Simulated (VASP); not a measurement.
All values below come from r2SCAN meta-GGA, VASP's PBE PAW potentials (set 64) (plane waves; VASP).

VASP input:

**INCAR**
```
# general
SYSTEM  = ScAl
PREC    = Accurate
ENCUT   = 400
LREAL   = .FALSE.
LASPH   = .TRUE.

# electronic loop
EDIFF   = 1E-7
NELM    = 100
ALGO    = Normal
LMAXMIX = 4
LMIXTAU = .TRUE.

# smearing
ISMEAR  = -5

# functional
METAGGA = R2SCAN

# ions
ISIF    = 2

# output
LWAVE   = .FALSE.
LCHARG  = .FALSE.
LORBIT  = 11
NEDOS   = 601
```

**KPOINTS**
```
Automatic mesh
0
Gamma
11 11 11
0 0 0
```

### KPOINTS_OPT
```
k-points along high-symmetry lines
10
Line-mode
Reciprocal
  0.000000   0.000000   0.000000 ! GAMMA
 -0.500000  -0.500000   0.000000 ! X

 -0.500000  -0.500000   0.000000 ! X
 -0.375000  -0.375000   0.250000 ! U

 -0.375000   0.000000   0.375000 ! K
  0.000000   0.000000   0.000000 ! GAMMA

  0.000000   0.000000   0.000000 ! GAMMA
 -0.000000  -0.000000   0.500000 ! L

 -0.000000  -0.000000   0.500000 ! L
 -0.500000  -0.250000   0.250000 ! W

 -0.500000  -0.250000   0.250000 ! W
 -0.500000  -0.500000   0.000000 ! X
```

POSCAR:
```
ScAl
1
    0.0000000000     3.2256449483     3.2256449483
    3.2256449483     0.0000000000     3.2256449483
    3.2256449483     3.2256449483     0.0000000000
Sc Al
1 1
Direct
  0.0000000000   0.0000000000   0.0000000000
  0.2500000000   0.2500000000   0.2500000000
```

POTCAR, in this order: Sc_sv Al (PBE.64 set). Program: vasp_std.

Output

OSZICAR:
```
       N       E                     dE             d eps       ncg     rms          rms(c)
DAV:   1     0.671986261438E+02    0.67199E+02   -0.55660E+03  1256   0.945E+02
DAV:   2    -0.168532627499E+02   -0.84052E+02   -0.82828E+02  1268   0.350E+02
DAV:   3    -0.197022874977E+02   -0.28490E+01   -0.27111E+01  2116   0.605E+01
DAV:   4    -0.197706777334E+02   -0.68390E-01   -0.67261E-01  1952   0.602E+00
DAV:   5    -0.197721211267E+02   -0.14434E-02   -0.15169E-02  1678   0.863E-01    0.688E+00
DAV:   6    -0.158457875013E+02    0.39263E+01   -0.71953E+00  2039   0.393E+01    0.239E+00
DAV:   7    -0.158335883437E+02    0.12199E-01   -0.61283E-01  1608   0.793E+00    0.133E+00
DAV:   8    -0.158237854283E+02    0.98029E-02   -0.80762E-01  1471   0.690E+00    0.646E-01
DAV:   9    -0.156628050404E+02    0.16098E+00   -0.23378E-01  1257   0.609E+00    0.341E-01
DAV:  10    -0.157612025310E+02   -0.98397E-01   -0.14985E-01  1858   0.388E+00    0.281E-01
DAV:  11    -0.157812986987E+02   -0.20096E-01   -0.15237E-02  1587   0.135E+00    0.170E-01
DAV:  12    -0.157665972565E+02    0.14701E-01   -0.25757E-02  1333   0.132E+00    0.609E-02
DAV:  13    -0.157770185772E+02   -0.10421E-01   -0.59990E-03  1250   0.548E-01    0.491E-02
DAV:  14    -0.157839477728E+02   -0.69292E-02   -0.46157E-03  1529   0.469E-01    0.319E-02
DAV:  15    -0.157885656297E+02   -0.46179E-02   -0.41665E-03  1265   0.492E-01    0.269E-02
DAV:  16    -0.157887427824E+02   -0.17715E-03   -0.28963E-04  1700   0.171E-01    0.214E-02
DAV:  17    -0.157887483015E+02   -0.55190E-05   -0.44063E-04  1321   0.212E-01    0.199E-02
DAV:  18    -0.157887504951E+02   -0.21936E-05   -0.55821E-05  1465   0.856E-02    0.157E-02
DAV:  19    -0.157887856244E+02   -0.35129E-04   -0.72467E-05  1250   0.736E-02    0.548E-03
DAV:  20    -0.157887832148E+02    0.24096E-05   -0.47893E-06  1825   0.227E-02    0.359E-03
DAV:  21    -0.157887830084E+02    0.20636E-06   -0.29026E-06  1343   0.144E-02    0.105E-03
DAV:  22    -0.157887834826E+02   -0.47415E-06   -0.37472E-07  1459   0.552E-03    0.401E-04
DAV:  23    -0.157887836102E+02   -0.12764E-06   -0.10461E-07   904   0.333E-03    0.251E-04
DAV:  24    -0.157887833202E+02    0.29004E-06   -0.80867E-08   712   0.360E-03    0.205E-04
DAV:  25    -0.157887832535E+02    0.66698E-07   -0.17614E-08   670   0.194E-03
   1 F= -.15788783E+02 E0= -.15788783E+02  d E =0.000000E+00
       N       E                     dE             ncg
       N       E                     dE             ncg
```

OUTCAR:
```
------------------------ aborting loop because EDIFF is reached ----------------------------------------
  FORCE on cell =-STRESS in cart. coord.  units (eV):
  Direction    XX          YY          ZZ          XY          YZ          ZX
  --------------------------------------------------------------------------------------
  Total        0.0047713      0.0047713      0.0047713      0.0000000      0.0000000      0.0000000
  in kB        0.1138857      0.1138857      0.1138857      0.0000000      0.0000000      0.0000000
  external PRESSURE =       0.1138857 kB  Pullay stress =       0.0000000 kB
  volume of cell :       67.12
      direct lattice vectors                 reciprocal lattice vectors
     0.000000000  3.225644948  3.225644948    -0.155007761  0.155007761  0.155007761
     3.225644948  0.000000000  3.225644948     0.155007761 -0.155007761  0.155007761
     3.225644948  3.225644948  0.000000000     0.155007761  0.155007761 -0.155007761
 POSITION                                       TOTAL-FORCE (eV/Angst)
 -----------------------------------------------------------------------------------
      0.00000      0.00000      0.00000        -0.000000     -0.000000     -0.000000
      1.61282      1.61282      1.61282         0.000000      0.000000      0.000000
 -----------------------------------------------------------------------------------
    total drift:                                0.000003      0.000003      0.000004
  FREE ENERGIE OF THE ION-ELECTRON SYSTEM (eV)
  ---------------------------------------------------
  free  energy   TOTEN  =       -15.7887832535 eV

  energy  without entropy=      -15.7887832535  energy(sigma->0) =      -15.78878325

 total charge

# of ion       s       p       d       tot
------------------------------------------
    1        2.244   6.058   0.985   9.287
    2        0.527   0.357   0.000   0.884
--------------------------------------------------
tot          2.771   6.416   0.985  10.171
```
(Selected blocks of OUTCAR.)

For a metal the tetrahedron method with Blöchl corrections gives inexact stress and forces.

The structure was generated: ScAl was put into the zinc blende type (F-43m), which need not be its known phase. It was relaxed first, which changed the volume by -12 %. The run is not spin-polarised: no magnetic state was tried, and one may lie lower in energy.
